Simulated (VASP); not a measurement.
Output of a VASP run:

File OSZICAR:
```
...
DAV:   9    -0.395750731039E+02    0.22566E-05   -0.10694E-05  3048   0.364E-02    0.457E-03
DAV:  10    -0.395750730777E+02    0.26181E-07   -0.85009E-07  1476   0.105E-02
   3 F= -.30816376E+02 E0= -.30816376E+02  d E =-.915642E-01
       N       E                     dE             d eps       ncg     rms          rms(c)
DAV:   1    -0.395684801426E+02    0.65930E-02   -0.62596E-03  3237   0.122E+00    0.143E-01
DAV:   2    -0.395681209929E+02    0.35915E-03   -0.13154E-03  3050   0.708E-01    0.608E-02
DAV:   3    -0.395680522279E+02    0.68765E-04   -0.73646E-05  3491   0.129E-01    0.290E-02
DAV:   4    -0.395680311232E+02    0.21105E-04   -0.31024E-05  3333   0.422E-02    0.833E-03
DAV:   5    -0.395680305225E+02    0.60063E-06   -0.21010E-06  1868   0.167E-02
   4 F= -.30816371E+02 E0= -.30816371E+02  d E =-.915591E-01
       N       E                     dE             d eps       ncg     rms          rms(c)
DAV:   1    -0.395895144435E+02   -0.21483E-01   -0.59186E-02  3270   0.328E+00    0.380E-01
DAV:   2    -0.395872610965E+02    0.22533E-02   -0.10038E-02  3177   0.180E+00    0.152E-01
DAV:   3    -0.395868773111E+02    0.38379E-03   -0.10761E-03  3465   0.363E-01    0.738E-02
DAV:   4    -0.395867381932E+02    0.13912E-03   -0.17573E-04  3215   0.966E-02    0.211E-02
DAV:   5    -0.395867330582E+02    0.51350E-05   -0.18384E-05  3172   0.428E-02    0.124E-02
DAV:   6    -0.395867318802E+02    0.11780E-05   -0.53211E-06  2488   0.165E-02    0.536E-03
DAV:   7    -0.395867317806E+02    0.99613E-07   -0.42222E-07  1467   0.127E-02
   5 F= -.30816723E+02 E0= -.30816723E+02  d E =-.351750E-03
       N       E                     dE             d eps       ncg     rms          rms(c)
DAV:   1    -0.395825984859E+02    0.41334E-02   -0.32475E-03  3267   0.764E-01    0.892E-02
DAV:   2    -0.395824738824E+02    0.12460E-03   -0.55573E-04  3174   0.427E-01    0.357E-02
DAV:   3    -0.395824525709E+02    0.21311E-04   -0.58934E-05  3468   0.861E-02    0.173E-02
DAV:   4    -0.395824447797E+02    0.77912E-05   -0.95418E-06  2958   0.225E-02    0.499E-03
DAV:   5    -0.395824444752E+02    0.30448E-06   -0.89452E-07  1428   0.109E-02
   6 F= -.30816741E+02 E0= -.30816741E+02  d E =-.370614E-03
       N       E                     dE             d eps       ncg     rms          rms(c)
DAV:   1    -0.395838202744E+02   -0.13755E-02   -0.31922E-04  3297   0.241E-01    0.281E-02
DAV:   2    -0.395838080684E+02    0.12206E-04   -0.54820E-05  3150   0.133E-01    0.115E-02
DAV:   3    -0.395838058715E+02    0.21969E-05   -0.53069E-06  2322   0.269E-02    0.546E-03
DAV:   4    -0.395838051045E+02    0.76698E-06   -0.98243E-07  1516   0.887E-03
   7 F= -.30816742E+02 E0= -.30816742E+02  d E =-.371330E-03
       N       E                     dE             d eps       ncg     rms          rms(c)
DAV:   1    -0.395743557989E+02    0.94501E-02   -0.31537E-02  3188   0.187E+00    0.232E-01
DAV:   2    -0.395735824750E+02    0.77332E-03   -0.47305E-03  3143   0.111E+00    0.109E-01
DAV:   3    -0.395734360190E+02    0.14646E-03   -0.44077E-04  3315   0.263E-01    0.540E-02
DAV:   4    -0.395733845694E+02    0.51450E-04   -0.12115E-04  3376   0.845E-02    0.169E-02
DAV:   5    -0.395733824696E+02    0.20998E-05   -0.14439E-05  3146   0.378E-02    0.102E-02
DAV:   6    -0.395733819357E+02    0.53386E-06   -0.28609E-06  2233   0.133E-02
   8 F= -.30816946E+02 E0= -.30816946E+02  d E =-.203462E-03
```

File OUTCAR:
```
------------------------ aborting loop because EDIFF is reached ----------------------------------------
  FORCE on cell =-STRESS in cart. coord.  units (eV):
  Direction    XX          YY          ZZ          XY          YZ          ZX
  --------------------------------------------------------------------------------------
  Total        8.7064738      8.7064738      8.7517716      0.0000000      0.0000000      0.0000000
  in kB       99.4294194     99.4294194     99.9467285      0.0000000      0.0000000      0.0000000
  external PRESSURE =      -0.3981442 kB  Pullay stress =     100.0000000 kB
  volume of cell :      140.29
      direct lattice vectors                 reciprocal lattice vectors
    -2.608818495  2.608818495  5.153357294     0.000000000  0.191657642  0.097024128
     2.608818495 -2.608818495  5.153357294     0.191657642  0.000000000  0.097024128
     2.608818495  2.608818495 -5.153357294     0.191657642  0.191657642  0.000000000
  FREE ENERGIE OF THE ION-ELECTRON SYSTEM (eV)
  ---------------------------------------------------
  free  energy   TOTEN  =       -39.5733819357 eV

  energy  without entropy=      -39.5733819357  energy(sigma->0) =      -39.57338194
  enthalpy is  TOTEN    =       -30.8169456408 eV   P V=        8.7564362949

 reached required accuracy - stopping structural energy minimisation
```
(Selected blocks of OUTCAR.)

POSCAR:
```
ZnGeP2
1
   -2.6443391806     2.6443391806     5.2214618948
    2.6443391806    -2.6443391806     5.2214618948
    2.6443391806     2.6443391806    -5.2214618948
Zn Ge P
2 2 4
Direct
  0.0000000000   0.0000000000   0.0000000000
  0.7500000000   0.2500000000   0.5000000000
  0.5000000000   0.5000000000   0.0000000000
  0.2500000000   0.7500000000   0.5000000000
  0.8750000000   0.8752413408   0.5002413408
  0.1247586592   0.6250000000   0.9997586592
  0.3750000000   0.3747586592   0.4997586592
  0.6252413408   0.1250000000   0.0002413408
```

**Question.** Reconstruct the remaining input files.

**Answer.** Several could match; the one computed here: the input of the run itself, LDA (Ceperley-Alder, Perdew-Zunger), plane waves, VASP's LDA PAW potentials (set 64).

**INCAR**
```
SYSTEM = ZnGeP2
PREC = Accurate; ENCUT = 500; LREAL = .FALSE.
LASPH = .TRUE.
EDIFF = 1E-6; NELM = 100; ALGO = Normal
LMAXMIX = 4
ISMEAR = 0; SIGMA = 0.05
IBRION = 2; NSW = 40; ISIF = 3
EDIFFG = -0.02; PSTRESS = 100
LWAVE = .FALSE.; LCHARG = .FALSE.
```

### KPOINTS
```
Automatic mesh
0
Gamma
6 6 6
0 0 0
```

POTCAR, in this order: Zn Ge_d P (LDA.64 set). Program: vasp_std.

Energy and stress use the plane-wave basis of the starting cell.

The compound is ZnGeP2 in the chalcopyrite structure. This run relaxes it under an external pressure of 10 GPa. Symmetry was kept, so distortions that lower it aren't found.
